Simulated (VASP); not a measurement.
Computed with HSE06 screened hybrid, VASP's PBE PAW potentials (set 64) (plane waves; VASP).

A VASP calculation is set up with these files.

### KPOINTS
```
kpoints
0
G
  1 1 1
0 0 0
```

INCAR:
```
EDIFF  =  1E-5
PREC  =  Normal
SYSTEM  =  B31N31Si
ISMEAR  =  0
LHFCALC  =  .TRUE.
LWAVE  =  .FALSE.
LREAL  =  Auto
GGA  =  PE
ALGO  =  Normal   ! blocked Davidson
NELMIN  =  4
AEXX  =  0.25
LASPH  =  .TRUE.
ISPIN  =  2
NUPDOWN  =  1
ISYM  =  0
ENCUT  =  400
NELM  =  50
LORBIT  =  10
LCHARG  =  .FALSE.
PRECFOCK  =  Fast
NELECT  =  251.0
HFSCREEN  =  0.2   ! 1/Angstrom
MAGMOM  =  63*0.0159
SIGMA  =  0.05
ISIF  =  0
```

**POSCAR**
```
B31N31Si
1
    7.2488848259     0.0000000000     0.0000000000
    0.0000000000     7.2488848259     0.0000000000
    0.0000000000     0.0000000000     7.2488848259
B N Si
31 31 1
Direct
  0.5023049370   0.0028611605   0.0029237241
  0.7536737814   0.2500593872   0.9982772482
  0.7555859353   0.9982007700   0.2504367318
  0.0035309556   0.0017449350   0.0012750275
  0.2532240435   0.2519518316   0.0029336176
  0.5003895737   0.5032954957   0.9983053713
  0.7541001798   0.7527980289   0.9980223015
  0.2529157949   0.0025909650   0.2525076709
  0.7684472897   0.5180448029   0.2343218657
  0.5003707828   0.9969033506   0.5068494064
  0.7585051506   0.2353828620   0.5029330301
  0.7532325686   0.9990049028   0.7529598119
  0.0031820434   0.5037372839   0.9980330835
  0.2520992490   0.7532018035   0.0012661431
  0.0043377392   0.2503565780   0.2530490742
  0.2485495507   0.5052113782   0.2504600467
  0.5007436507   0.7539788062   0.2530537387
  0.0032750623   0.9983435944   0.5031187823
  0.2472270694   0.2500182643   0.5068687621
  0.4856964086   0.5081073430   0.5029473818
  0.7493468776   0.7503204203   0.5006198064
  0.2515488872   0.0012139645   0.7538890511
  0.5016081469   0.2512463798   0.7528292086
  0.7491337797   0.4988046695   0.7479526846
  0.0038850729   0.7535057376   0.2492174324
  0.0006823656   0.4990009675   0.5005935523
  0.2486854542   0.7529319133   0.5031755660
  0.0007827691   0.2497157521   0.7514145595
  0.2493064892   0.5028624419   0.7529935254
  0.5000780564   0.7504452820   0.7514233205
  0.0010174428   0.7506573083   0.7508215046
  0.6358100123   0.1246039887   0.1245753973
  0.8765214937   0.3762029848   0.1271666919
  0.8818262271   0.1213722121   0.3762273034
  0.1286554164   0.1273126465   0.1274458280
  0.3749578336   0.3854660076   0.1245878836
  0.6265719001   0.6261367008   0.1271739133
  0.8785467825   0.8749394156   0.1252615377
  0.3729868469   0.1226449828   0.3887648259
  0.8746001799   0.6242249665   0.3754974277
  0.6261116571   0.1230585860   0.6285813423
  0.8728849488   0.3738113815   0.6216840515
  0.8781081751   0.1259487348   0.8759117629
  0.1253357962   0.6281872059   0.1252679088
  0.3777033102   0.8782605152   0.1274481936
  0.1265720043   0.3761981661   0.3767940471
  0.3717075362   0.6314720711   0.3762544939
  0.6265510486   0.8761840085   0.3767902175
  0.1248514101   0.1250700226   0.6293432640
  0.3733783232   0.3757597987   0.6286396906
  0.6241226090   0.6225241717   0.6217073318
  0.8758981599   0.8741238463   0.6263261288
  0.3775329662   0.1271504438   0.8782669286
  0.6264441056   0.3760901107   0.8758419433
  0.8755194888   0.6251481444   0.8741876429
  0.1261202071   0.8757411498   0.3772649320
  0.1244777094   0.6255325801   0.6263388475
  0.3754387629   0.8745032430   0.6293678496
  0.1252080583   0.3763961392   0.8766974783
  0.3763048915   0.6277636531   0.8759457985
  0.6267561002   0.8748352299   0.8766951208
  0.1266516833   0.8762714000   0.8769923050
  0.5329932476   0.2826431115   0.2924708814
```

POTCAR, in this order: B N Si (PBE.64 set). Program: vasp_gam. Read from the step before: WAVECAR.

The cell is charged, with a uniform compensating background. The supercell is sampled at Γ alone, which is coarse: total energies, pressure and levels can be off, energies of defects by several tenths of an eV.

### Question
Estimate the energy per atom (σ→0).

### Answer

```json
{
 "energy per atom (σ→0)": "-10.171 eV/atom"
}
```

### OSZICAR
```
...
DAV:   4    -0.640770256131E+03    0.49560E-02   -0.72643E-03   736   0.209E-01    0.850E-01
DAV:   5    -0.640769000799E+03    0.12553E-02   -0.12701E-03   744   0.918E-02    0.481E-01
DAV:   6    -0.640768576589E+03    0.42421E-03   -0.29064E-04   692   0.499E-02    0.268E-01
DAV:   7    -0.640768452888E+03    0.12370E-03   -0.97945E-05   716   0.296E-02    0.149E-01
DAV:   8    -0.640768417226E+03    0.35662E-04   -0.19971E-05   458   0.145E-02    0.847E-02
DAV:   9    -0.640768406498E+03    0.10728E-04   -0.73201E-06   442   0.925E-03    0.471E-02
DAV:  10    -0.640768403638E+03    0.28600E-05   -0.20554E-06   404   0.463E-03
   1 F= -.64076840E+03 E0= -.64076840E+03  d E =-.511840E-11  mag=     1.0000
```

The cell is a supercell with a defect, built from BN (zinc blende): Si_N-vac_B, charge +1. That label is for the defect as built: in this geometry the silicon sits nearer the empty boron site, so it is in effect silicon on boron beside a nitrogen vacancy. The cell's shape comes from a PBE relaxation.
